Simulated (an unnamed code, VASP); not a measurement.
# Si9O17 (amorphous SiO1.9): VASP beside the unnamed code, part 3 of 3

Aim: how closely do two programs agree when they are given the same cell, functional and k mesh? The structure shown is the start of the unnamed-code relaxation below; VASP solves that cell, so the two are compared at the walk's first step.

VASP 6.6.1 and the unnamed code.

So far. Step 6 (VASP: single point, PBE, start cell, pair 2): The run ends at a pressure of 11.42 GPa, with forces up to 2.0 eV/Å.

## Step 9: VASP: single point, PBE, start cell, pair 3

Level of this step: PBE; plane waves and PAW (Si, O) (VASP).

The same cell, functional, mesh and smearing now go to VASP, with its own data sets.

INCAR reads:

```
SYSTEM = Si9O17
PREC = Accurate
ENCUT = 520
EDIFF = 1E-06
NELM = 120
ISMEAR = -1
SIGMA = 0.05
LREAL = Auto
ALGO = Normal
GGA = PE
NBANDS = 264
LORBIT = 11
LWAVE = .FALSE.
LCHARG = .FALSE.
ISIF = 2
LASPH = .TRUE.
GGA_COMPAT = .FALSE.
EFERMI = MIDGAP
NCORE = 2
```

POSCAR reads:

```
Si9O17
1.0
   10.8202600000      0.1094800000      0.2439200000
    0.1094800000      9.8632200000      0.2210900000
    0.2439200000      0.2210900000     10.0475700000
Si O
27 51
Direct
    0.8323114540      0.4342850655      0.9373078769
    0.3874557230      0.4711062121      0.1924878282
    0.0795503943      0.5160003207      0.3322906491
    0.0068489903      0.3127321354      0.1379724099
    0.4661737404      0.9325162579      0.6542597744
    0.0531745663      0.2320303867      0.6405160712
    0.1995419390      0.7150207471      0.6822887318
    0.7214658109      0.5565267309      0.5806157672
    0.3889956465      0.1747165211      0.2055510045
    0.8274521980      0.6413344410      0.3219858362
    0.7488201633      0.0122423351      0.0464531352
    0.3552477012      0.6928396887      0.4029002091
    0.2091743813      0.9359801706      0.2972601663
    0.6159513273      0.8190256331      0.4443242272
    0.6456833774      0.2648619086      0.5265697667
    0.6833804700      0.2141119244      0.8170902846
    0.2166079168      0.9940540561      0.5740283059
    0.6425767623      0.5779025368      0.1188241738
    0.1790993370      0.2361755715      0.8980079793
    0.9500988777      0.9130763465      0.2194142297
    0.6613778305      0.0779001648      0.2648056965
    0.4349537546      0.1061314646      0.9104133113
    0.8982624569      0.1456029005      0.3977782166
    0.3055640028      0.5243151655      0.9069203786
    0.9798713884      0.5264488436      0.6990045549
    0.5960176320      0.8547734022      0.9997280465
    0.5217955240      0.6742017138      0.7819168594
    0.9546400008      0.4966029553      0.8583916572
    0.0356398411      0.3958661533      0.6195811208
    0.8918558228      0.9764169820      0.0852327973
    0.7028411029      0.1895088521      0.6589418622
    0.9320470427      0.5472114520      0.3857820454
    0.9690370399      0.2307318387      0.2783976606
    0.5446819332      0.2248009580      0.8752404750
    0.0584858980      0.4547546218      0.1852281119
    0.7126472392      0.4164625838      0.5107299947
    0.6008012806      0.9034275567      0.5758719524
    0.2964906685      0.8031794320      0.3003517324
    0.3060243587      0.5297072513      0.0686475996
    0.2849657808      0.0689802934      0.2588725725
    0.3660441766      0.5577131646      0.3228451955
    0.7367835441      0.5492050516      0.9932909164
    0.3458829345      0.3239040232      0.2496544233
    0.0607093979      0.2127034830      0.8019914418
    0.5849812448      0.7309830780      0.1144752737
    0.4797197788      0.0343194254      0.7652098039
    0.4979911406      0.7335232709      0.4214506932
    0.7305491170      0.5613886874      0.2447842647
    0.9074142875      0.9901233294      0.3543898813
    0.1103795081      0.2349396690      0.0477362605
    0.7329413469      0.6930153946      0.4563493634
    0.6029109146      0.6034103256      0.6640939034
    0.3963402797      0.1880454877      0.0496388383
    0.4259124527      0.7818620834      0.7150633981
    0.6637371504      0.9188419771      0.3242728801
    0.7593383878      0.1019433236      0.9076765358
    0.5332539330      0.4710522445      0.1426000277
    0.6105620144      0.7658954578      0.8650788088
    0.0977396337      0.9109026595      0.1988608071
    0.0647701200      0.6530954664      0.6607476629
    0.1776818120      0.1517581409      0.5912681021
    0.7407170130      0.1729506329      0.3924020087
    0.4501498449      0.5505132976      0.8588530824
    0.1792868817      0.8792786306      0.6900045117
    0.9463994557      0.1738907146      0.5435153720
    0.2800991130      0.6758673055      0.5455100807
    0.8799356841      0.3383907376      0.0603480523
    0.1459822754      0.9512893129      0.4443533560
    0.3647835188      0.9790396528      0.5467457432
    0.5099584349      0.2574835045      0.4982283189
    0.2840570649      0.1221760358      0.8673043234
    0.4801809258      0.9602286753      0.0003759427
    0.7559193113      0.3544105265      0.8341081016
    0.8453381848      0.5757803355      0.6517900184
    0.5219278208      0.1293754892      0.2646000714
    0.2415534535      0.3855682478      0.8675664860
    0.2330801623      0.6466391754      0.8269841993
    0.8915477082      0.7638367637      0.2406409722
```

KPOINTS reads:

```
Automatic mesh
0
Gamma
1 1 1
0 0 0
```

Potentials, in the order of the species: Si and O (PBE family, release 64).

Launch:

```bash
$ mpirun -np 8 vasp_gam
```

Numbers of over 12 decimals in the logs are rounded to 6 here.

Log:

```text
[... set-up lines as in an earlier step ...]
 entering main loop
       N       E                     dE             d eps       ncg     rms          rms(c)
DAV:   1     0.379900508728E+04    0.37990E+04   -0.24596E+05   544   0.153E+03
DAV:   2    -0.332868505471E+03   -0.41319E+04   -0.39796E+04   648   0.373E+02
DAV:   3    -0.673989361303E+03   -0.34112E+03   -0.33885E+03   632   0.114E+02
DAV:   4    -0.681250657815E+03   -0.72613E+01   -0.72310E+01   640   0.179E+01
[...]
DAV:  17    -0.598472589397E+03    0.99306E-05   -0.58316E-05   656   0.213E-02    0.137E-02
DAV:  18    -0.598472588259E+03    0.11373E-05   -0.14858E-05   632   0.111E-02    0.952E-03
DAV:  19    -0.598472588448E+03   -0.18872E-06   -0.37187E-06   536   0.598E-03
   1 F= -.59847259E+03 E0= -.59847259E+03  d E =-.688888E-12
```

OUTCAR, selected parts (step 9):

```text
  Total       36.4463342     34.8790269     35.4992829     -0.1461851      0.4385420      0.9656691
  in kB       54.5184046     52.1739414     53.1017539     -0.2186716      0.6559950      1.4445003
  external PRESSURE =      53.2647000 kB  Pullay stress =       0.0000000 kB

 POSITION                                       TOTAL-FORCE (eV/Angst)
 -----------------------------------------------------------------------------------
      9.28200      4.58180      9.71670         0.046317      0.098272      0.028683
      4.29090      4.73160      2.13270        -0.067993      0.016776     -0.009706
      0.99830      5.17160      3.47220         0.512025      0.161579      0.343629
      0.14200      3.11580      1.45710         0.012296     -0.144262      0.007687
      5.30580      9.39330      6.89360         0.052052     -0.005422     -0.167959
      0.75700      2.43600      6.49990        -0.158407     -0.047652     -0.069292
      2.40380      7.22510      7.06210         0.095313      0.029846      0.020511
      8.00900      5.69650      6.13280        -0.040170      0.153369     -0.186716
      4.27830      1.81130      2.19880        -0.018171     -0.024608      0.299832
      9.10200      6.48740      3.57880        -0.110123      0.103796      0.147279
      8.11510      0.21300      0.65210        -0.280631     -0.120307      0.245257
      4.01800      6.96160      4.28800        -0.033739     -0.091942      0.093827
      2.43830      9.32040      3.24470        -0.046680     -0.015152     -0.201225
      6.86280      8.24390      4.79570         0.271031     -0.174529     -0.022380
[...]
-----------------------------------------------------------------------------------
    total drift:                                0.003430      0.002406     -0.012637

  FREE ENERGIE OF THE ION-ELECTRON SYSTEM (eV)
  ---------------------------------------------------
  free  energy   TOTEN  =      -598.4725884480 eV

  energy  without entropy=     -598.4725884480  energy(sigma->0) =     -598.47258845

[... 1 part as in an earlier step ...]

[... 2 further parts left out ...]
[key lines of the parts left out:]
E-fermi :   3.9046
```

The run ends at a pressure of 5.33 GPa, with forces up to 1.1 eV/Å.

## Step 10: Differences

Forces on 8 of the 78 atoms, those with the largest forces and the largest differences (eV/Å; atoms numbered as in POSCAR):

| atom | unnamed code x, y, z | VASP x, y, z |
| --- | --- | --- |
| Si3 | 0.467, 0.149, 0.306 | 0.512, 0.162, 0.344 |
| Si9 | -0.003, -0.015, 0.217 | -0.018, -0.025, 0.300 |
| Si15 | 0.395, -0.045, -0.114 | 0.557, -0.034, -0.119 |
| Si21 | 0.406, 0.170, -0.159 | 0.442, 0.168, -0.182 |
| O32 | 0.115, -0.316, 0.351 | 0.132, -0.332, 0.367 |
| O37 | 0.373, 0.224, 0.259 | 0.365, 0.240, 0.295 |
| O68 | -0.480, -0.098, 0.065 | -0.500, -0.105, 0.064 |
| O70 | -0.858, -0.035, -0.152 | -1.037, -0.049, -0.193 |

The forces differ by 26 meV/Å r.m.s., which is 12.7 % of the r.m.s. force of 0.203 eV/Å (both taken over all components).

## Step 11: Summary of results

| Property | Result |
| --- | --- |
| r.m.s. force difference (single point, PBE, start cell, pair 1) | 3.6 % of the r.m.s. force |
| r.m.s. force difference (single point, PBE, start cell, pair 2) | 6.4 % of the r.m.s. force |
| r.m.s. force difference (single point, PBE, start cell, pair 3) | 13 % of the r.m.s. force |

The r.m.s. force difference is 13 % of the r.m.s. force (single point, PBE, start cell, pair 3), beyond the 3 % picked in this series as the mark of a large difference. What causes the difference of the single point, PBE, start cell, pair 1 pair stays open here. What causes the difference of the single point, PBE, start cell, pair 2 pair stays open here. What causes the difference of the single point, PBE, start cell, pair 3 pair stays open here. 5 further pairs of this series are not shown here. How closely two codes agree says nothing of how well the functional describes the real material.

[Lines on the potential files, build, host, timing and source positions are cut from VASP's logs without a mark.]

[Logs are printed without paths, hosts, clocks, repeated set-up lines and the standing remarks that a program may print on its own settings, such as how far it seeks lower states.]

[Hosts, paths, dates, database ids (printed as entryN), source tags and the programs' standing remarks are cut or masked in the printed files.]

[VASP runs that did not converge can be left out without a line of their own.]
